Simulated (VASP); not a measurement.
A 71-atom supercell of GaN (wurtzite) holds Mg on the Ga site with a neighbouring N vacancy in charge state +0. It is relaxed twice, with the total moment held at 0 and at 2 μB. Level of theory: PBE GGA, VASP's PBE PAW potentials (set 64) (plane waves; VASP). Numerical set-up: PREC = Normal, LREAL = Auto, ISYM = 0, EDIFF = 1E-5, 400 eV cut-off, 1×1×1 Γ-centred mesh, Gaussian smearing of 0.050 eV, potentials Ga N Mg.

The supercell is sampled at Γ alone, which is coarse: total energies, pressure and levels can be off, energies of defects by several tenths of an eV.

Q: Which spin state lies lower, and by how much?

A: The state with 0 μB lies lower, by 1.96 eV.

The cell is a supercell with a defect, built from GaN (wurtzite).
